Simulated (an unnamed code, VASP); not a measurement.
## Two plane-wave programs on Al2SbP

INCAR

```
PREC = Accurate ; ENCUT = 520
EDIFF = 1E-6 ; ISMEAR = 1
SIGMA = 0.05 ; LREAL = F
LASPH = T ; NELM = 100
ALGO = Fast ; ISIF = 2
LWAVE = F ; LCHARG = F
GGA = PE ; NBANDS = 16
```

File KPOINTS:

```
regular mesh
0
Gamma
  6 6 4
```

File POSCAR:

```
Al2SbP
1.0
    4.1040506851      0.0000000000      0.0000000000
   -2.0520253426      3.5542121517      0.0000000000
    0.0000000000      0.0000000000      6.7835525351
P Sb Al
1 1 2
Direct
    0.6666666667      0.3333333333      0.0015251256
    0.3333333333      0.6666666667      0.4955651515
    0.6666666667      0.3333333333      0.6502041400
    0.3333333333      0.6666666667      0.1027055829
```

Input for the unnamed code:

```yaml
crystal:
  lattice:
    - [4.1040506851, 0.0, 0.0]
    - [-2.0520253426, 3.5542121517, 0.0]
    - [0.0, 0.0, 6.7835525351]
  atoms:
    - { symbol: P, position: [0.6666666667, 0.3333333333, 0.0015251256] }
    - { symbol: Sb, position: [0.3333333333, 0.6666666667, 0.4955651515] }
    - { symbol: Al, position: [0.6666666667, 0.3333333333, 0.65020414] }
    - { symbol: Al, position: [0.3333333333, 0.6666666667, 0.1027055829] }
kpoints:
  mp_grid: { grid: [6, 6, 4] }
hamiltonian:
  xc: pbe
scf:
  occupations: { method: cold, width: 0.05 }
  n_extra_bands: 5
output:
  forces: true
  stress: true
  eigenvalues: true
```

Alike in both runs: task single point; functional PBE; k mesh 6 × 6 × 4; no spin polarisation.

|  | VASP | unnamed code |
| --- | --- | --- |
| version | VASP 6.6.1 | unnamed code |
| potentials or method | VASP PAW PBE potentials, release 64 (P, Sb, Al) | plane waves |
| plane-wave cutoff (eV) | 520 | 420 |
| occupations | methfessel-paxton of order 1, width 0.05 eV | cold, width 0.05 eV |
| valence electrons in the cell | 16 | 26 |

VASP gave:

* gap on the k mesh at the Fermi level (eV): 0.31
* pressure (GPa): 1.4
* rms of the force components (eV/Å): 0.041

Question: Estimate the unnamed code's values.

Answer: gap on the k mesh at the Fermi level (eV): 0.32; pressure (GPa): 1.2; rms of the force components (eV/Å): 0.028.

Atom by atom the forces differ by 0.015 eV/Å (rms over components). The two sets of potentials don't hold the same shells in valence.

Caveats: spin-orbit coupling is left out, which moves the levels of the heavy elements. A k mesh can miss the band edges. As with any semilocal functional, this PBE gap is likely too small.

Time and hardware:

|  | unnamed code | VASP |
| --- | --- | --- |
| wall time | 1.4 s | not given |
| run on | 4 threads | 1 core |
| processor | Arm Neoverse V2 | AMD EPYC 7R13 (Zen 3) |
| launch command | `dft run input.yaml --threads 4 --pin off --max-ram 3686MiB --backend cpu --events-out ev --progress --plain --runs-dir out` | `mpirun -np 1 vasp_std > vasp.out` |

Each run was timed once on a shared host, so it is rough. A time includes anything else that the run computed. The unnamed code was a development build.
